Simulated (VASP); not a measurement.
# TeRh (Immm) in VASP: single point with PBEsol

Aim: the single point of TeRh with PBEsol.

Program: VASP 6.6.1. These are calculated values, not measurements. Logs are shortened: lines on timing, memory, paths and dates and some standing lists are left out, and cuts for length are marked.

## Step 1: The cell of the first run

It takes space group Immm (No. 71, orthorhombic). The conventional cell has a = 3.794 Å, b = 3.832 Å, c = 5.393 Å, α = 90.00°, β = 90.00°, γ = 90.00°. Rh (site symmetry mmm) has 6 Te at 2.70 Å within 3.6 Å. Te (site symmetry mmm) has 6 Rh at 2.70 Å within 3.6 Å.

## Step 2: Single point, PBEsol

INCAR reads:

```
ALGO = Normal
EDIFF = 1E-6
ENCUT = 520
GGA = PS
ISIF = 2
ISMEAR = 0
LASPH = True
LCHARG = False
LREAL = False
LWAVE = False
NBANDS = 18
NELM = 60
PREC = Accurate
SIGMA = 0.05
```

KPOINTS reads:

```
k-points
0
Gamma
  10 10 10
```

POSCAR reads:

```
TeRh
1.0
    0.0134823051      2.6964610201      2.6964610201
    2.6964610201      0.0134823051      2.6964610201
    2.7099433252      2.7099433252      0.0000000000
Rh Te
1 1
Direct
    0.5000000000      0.5000000000      0.5000000000
    0.0000000000      0.0000000000      0.0000000000
```

Potentials or basis: VASP PAW PBE potentials, release 64 (Rh_pv, Te).

Launch:

```
> cat potpaw_PBE.64/Rh_pv/POTCAR potpaw_PBE.64/Te/POTCAR > POTCAR
> mpirun -np 1 vasp_std > vasp.out
```

OUTCAR:

```text
EDIFF = 1E-6
   ENCUT = 520
   GGA = PS
   ISIF = 2
   ISMEAR = 0
   LASPH = True
   LREAL = False
   NELM = 60
   PREC = Accurate

 ion  position               nearest neighbor table
   1  0.500  0.500  0.500-   2 2.70   2 2.70   2 2.70   2 2.70   2 2.70   2 2.70
   2  0.000  0.000  0.000-   1 2.70   1 2.70   1 2.70   1 2.70   1 2.70   1 2.70

  LATTYP: Found a body centered orthorhombic cell.
 ALAT       =     3.7943048863
 B/A-ratio  =     1.0100502513
 C/A-ratio  =     1.4213201632

  Lattice vectors:

 A1 = (   2.6964610201,   0.0134823051,  -2.6964610201)
 A2 = (  -2.6964610201,  -0.0134823051,  -2.6964610201)
 A3 = (   0.0134823051,   2.6964610201,   2.6964610201)

Analysis of symmetry for initial positions (statically):
=====================================================================
 Subroutine PRICEL returns:
 Original cell was already a primitive cell.

 Routine SETGRP: Setting up the symmetry group for a
 body centered orthorhombic supercell.

 Subroutine GETGRP returns: Found  8 space group operations
 (whereof  8 operations were pure point group operations)
 out of a pool of  8 trial point group operations.

The static configuration has the point symmetry D_2h.

Analysis of symmetry for dynamics (positions and initial velocities):
=====================================================================
 Subroutine PRICEL returns:
 Original cell was already a primitive cell.

 Routine SETGRP: Setting up the symmetry group for a
 body centered orthorhombic supercell.

 Subroutine GETGRP returns: Found  8 space group operations
 (whereof  8 operations were pure point group operations)
 out of a pool of  8 trial point group operations.

The dynamic configuration has the point symmetry D_2h.

 Subroutine INISYM returns: Found  8 space group operations
 (whereof  8 operations are pure point group operations),
 and found     1 'primitive' translations

----------------------------------------------------------------------------------------

                                     Primitive cell

  volume of cell :      39.2104

  direct lattice vectors                    reciprocal lattice vectors
     0.013482305  2.696461020  2.696461020    -0.186360032  0.186360032  0.185428232
     2.696461020  0.013482305  2.696461020     0.186360032 -0.186360032  0.185428232
     2.709943325  2.709943325  0.000000000     0.184505704  0.184505704 -0.185428232

  length of vectors
     3.813395579  3.813395579  3.832438604     0.322247967  0.322247967  0.320106761

  position of ions in fractional coordinates (direct lattice)
     0.500000000  0.500000000  0.500000000
     0.000000000  0.000000000  0.000000000

  ion indices of the primitive-cell ions
   primitive index   ion index
                 1           1
                 2           2

----------------------------------------------------------------------------------------

 KPOINTS: k-points

Automatic generation of k-mesh.
 Grid dimensions read from file:
 generate k-points for:   10   10   10

 Generating k-lattice:

  Cartesian coordinates                     Fractional coordinates (reciprocal lattice)
    -0.018636003  0.018636003  0.018542823     0.100000000  0.000000000  0.000000000
     0.018636003 -0.018636003  0.018542823     0.000000000  0.100000000  0.000000000
     0.018450570  0.018450570 -0.018542823     0.000000000  0.000000000  0.100000000

  Length of vectors
     0.032224797  0.032224797  0.032010676

  Shift w.r.t. Gamma in fractional coordinates (k-lattice)
     0.000000000  0.000000000  0.000000000

 Subroutine IBZKPT returns following result:
 ===========================================

 Found    171 irreducible k-points:

 Following reciprocal coordinates:
            Coordinates               Weight
  0.000000  0.000000  0.000000      1.000000
  0.100000 -0.000000  0.000000      4.000000
  0.200000 -0.000000  0.000000      4.000000
  0.300000  0.000000  0.000000      4.000000
  0.400000 -0.000000  0.000000      4.000000
  0.500000  0.000000  0.000000      2.000000
[... 16 lines left out ...]
  0.300000  0.300000  0.000000      2.000000
  0.400000  0.300000  0.000000      4.000000
 [... further k-points ...]
   k-points           NKPTS =    171   k-points in BZ     NKDIM =    171   number of bands    NBANDS=     18
   number of dos      NEDOS =    301   number of ions     NIONS =      2
   total plane-waves  NPLWV =  23520
   dimension x,y,z NGX =    28 NGY =   28 NGZ =   30
   dimension x,y,z NGXF=    56 NGYF=   56 NGZF=   60
   ions per type =               1   1
   NGX,Y,Z   is equivalent  to a cutoff of  12.21, 12.21, 13.01 a.u.
   NGXF,Y,Z  is equivalent  to a cutoff of  24.41, 24.41, 26.03 a.u.
 SYSTEM =  unknown system
   PREC   = accura    normal or accurate (medium, high low for compatibility)
   ISTART =      0    job   : 0-new  1-cont  2-samecut
   ICHARG =      2    charge: 1-file 2-atom 10-const
   ISPIN  =      1    spin polarized calculation?
   LNONCOLLINEAR =      F non collinear calculations
   LSORBIT =      F    spin-orbit coupling
   LASPH  =      T    aspherical Exc in radial PAW
   ENCUT  =  520.0 eV  38.22 Ry    6.18 a.u.   7.09  7.09  7.13*2*pi/ulx,y,z
   NELM   =     60;   NELMIN=  2; NELMDL= -5     # of ELM steps
   EDIFF  = 0.1E-05   stopping-criterion for ELM
   LREAL  =      F    real-space projection
   EDIFFG = 0.1E-04   stopping-criterion for IOM
   NSW    =      0    number of steps for IOM
   IBRION =     -1    ionic relax: 0-MD 1-quasi-New 2-CG
   NFREE  =      0    steps in history (QN), initial steepest desc. (CG)
   ISIF   =      2    stress and relaxation
   ISYM   =      2    0-nonsym 1-usesym 2-fastsym
   POTIM  = 0.5000    time-step for ionic-motion
   TEBEG  =    0.0;   TEEND  =   0.0 temperature during run
   PSTRESS=    0.0 pullay stress
   NELECT =      21.0000    total number of electrons
   NUPDOWN=      -1.0000    fix difference up-down
   EMIN   =  10.00;   EMAX   =-10.00  energy-range for DOS
   EFERMI =   0.00;   METHOD = LEGACY
   ISMEAR =     0;   SIGMA  =   0.05  broadening in eV -4-tet -1-fermi 0-gaus
   EFERMI_NEDOS =   21; number of points for ismear=-14 and -15
   IALGO  =     38    algorithm
   IMIX   =      4    mixing-type and parameters
     AMIX     =   0.40;   BMIX     =  1.00
     AMIX_MAG =   1.60;   BMIX_MAG =  1.00
  volume/ion in A,a.u.               =      19.61       132.30
  Fermi-wavevector in a.u.,A,eV,Ry     =   1.329477  2.512347 24.048411  1.767508
  Thomas-Fermi vector in A             =   2.458636
   LORBIT       =      0    0 simple, 1 ext, 2 COOP (PROOUT), +10 PAW based schemes
   GGA     = PS    functional components
   LHFCALC =     F    Hartree Fock is set to
   AEXX    =    0.0000 exact exchange contribution
   IVDW    =     0    specifies the selected vdW correction
   LEPSILON=     F    determine dielectric tensor
   LRPA    =     F    only Hartree local field effects (RPA)
 non-spin polarized calculation
 Gauss-broadening in eV      SIGMA  =   0.05
  energy-cutoff  :      520.00
  volume of cell :       39.21
 maximum number of plane-waves:      1068
   NGX = 15   NGY = 15   NGZ = 15

 number of electron      21.0000001 magnetization

 Free energy of the ion-electron system (eV)
  ---------------------------------------------------
  ext. energy  EPLUGINS =         0.00000000
  ---------------------------------------------------
  free energy    TOTEN  =       -11.79840507 eV

  energy without entropy =      -11.79526178  energy(sigma->0) =      -11.79683342

 E-fermi :   9.9868     XC(G=0): -11.8448

 val. band max:        9.9851806725   @ k =   0.5000   0.1000   0.3000
 cond. band min:       9.9867795646   @ k =  -0.3000   0.1000   0.3000
 fundamental gap:      0.0015988920
 Fermi energy:         9.9867522338

 k-point     1 :       0.0000    0.0000    0.0000
  band No.  band energies     occupation
      1     -35.7728      2.00000
      2     -35.7698      2.00000
      3     -35.7665      2.00000
      4      -3.7561      2.00000
      5       7.5794      2.00000
      6       7.6022      2.00000
[... 10 lines left out ...]
     17      20.2568      0.00000
     18      21.6759      0.00000

 k-point     2 :       0.1000   -0.0000    0.0000
  band No.  band energies     occupation
      1     -35.7728      2.00000
      2     -35.7706      2.00000
      3     -35.7675      2.00000
      4      -3.6219      2.00000
      5       7.1969      2.00000
      6       7.2149      2.00000
[... 10 lines left out ...]
     17      20.0470      0.00000
     18      21.3087      0.00000

 k-point     3 :       0.2000   -0.0000    0.0000
  band No.  band energies     occupation
      1     -35.7739      2.00000
      2     -35.7729      2.00000
      3     -35.7685      2.00000
      4      -3.2349      2.00000
      5       6.1646      2.00000
      6       6.4880      2.00000
[... 10 lines left out ...]
     17      20.1682      0.00000
     18      21.2812      0.00000

 k-point     4 :       0.3000    0.0000    0.0000
  band No.  band energies     occupation
      1     -35.7790      2.00000
      2     -35.7730      2.00000
      3     -35.7688      2.00000
      4      -2.6547      2.00000
      5       4.7149      2.00000
      6       5.8924      2.00000
[... 375 lines left out ...]
      4      -2.5076      2.00000
      5       4.6425      2.00000
      6       5.7122      2.00000
[... 10 lines left out ...]
     17      20.3603      0.00000
     18      22.9871      0.00000

 k-point    23 :       0.3000    0.3000    0.0000
  band No.  band energies     occupation
      1     -35.7786      2.00000
      2     -35.7769      2.00000
      3     -35.7705      2.00000
      4      -2.5041      2.00000
      5       4.5283      2.00000
      6       6.9583      2.00000
[... 10 lines left out ...]
     17      21.3595      0.00000
     18      24.1596      0.00000

 k-point    24 :       0.4000    0.3000    0.0000
  band No.  band energies     occupation
      1     -35.7810      2.00000
      2     -35.7774      2.00000
      3     -35.7717      2.00000
      4      -2.1736      2.00000
      5       4.3366      2.00000
      6       6.3594      2.00000
[... 10 lines left out ...]
     17      23.2252      0.00000
     18      24.4229      0.00000

 [... further k-points ...]
[... 5 lines left out ...]
  --------------------------------------------------------------------------------------
  -------------------------------------------------------------------------------------
  Total       -0.0330222     -0.0330222     -0.0309277      0.0028701      0.0000000      0.0000000
  in kB       -1.3493209     -1.3493209     -1.2637359      0.1172744      0.0000000      0.0000000
  external PRESSURE =      -1.3207926 kB  Pullay stress =       0.0000000 kB

 VOLUME and BASIS-vectors are now :
 -----------------------------------------------------------------------------
  energy-cutoff  :      520.00
  volume of cell :       39.21
      direct lattice vectors                 reciprocal lattice vectors
     0.013482305  2.696461020  2.696461020    -0.186360032  0.186360032  0.185428232
     2.696461020  0.013482305  2.696461020     0.186360032 -0.186360032  0.185428232
     2.709943325  2.709943325  0.000000000     0.184505704  0.184505704 -0.185428232

 POSITION                                       TOTAL-FORCE (eV/Angst)
 -----------------------------------------------------------------------------------
      2.70994      2.70994      2.69646        -0.000000      0.000000     -0.000000
      0.00000      0.00000      0.00000         0.000000     -0.000000      0.000000
 -----------------------------------------------------------------------------------
    total drift:                                0.000000      0.000000      0.000000

  FREE ENERGIE OF THE ION-ELECTRON SYSTEM (eV)
  ---------------------------------------------------
  free  energy   TOTEN  =       -11.7984050671 eV

  energy  without entropy=      -11.7952617778  energy(sigma->0) =      -11.79683342
```

It took 38 s on 1 thread of Intel Xeon 6975P-C (Granite Rapids), shared host; peak memory 0.25 GiB.

Results:

```yaml
Free_energy: -11.7984 eV
Pressure: -0.1 GPa
Band_gap_on_the_k_mesh: zero (an odd number of electrons rules out a gap without spin polarisation)
```

Levels at points of the mesh, in eV from the Fermi level:
```tsv
k point	band 8	band 9	band 10	band 11	band 12	band 13
(0.00, 0.00, 0.00)	-2.36	-2.36	-0.19	-0.14	-0.09	5.02
(0.50, 0.00, 0.00)	-1.50	-1.47	-0.88	3.64	3.80	3.83
(0.50, 0.50, 0.00)	-2.42	-1.92	-1.12	-1.12	-0.31	2.11
(0.00, 0.00, 0.50)	-1.51	-1.48	-0.92	3.72	3.81	3.83
(0.50, 0.00, 0.50)	-2.49	-1.92	-1.12	-1.12	-0.31	2.12
```

Caveat: the PAW data sets were made with another functional, which shifts forces and pressure a little; spin-orbit coupling is left out, which moves the levels of the heavy elements.
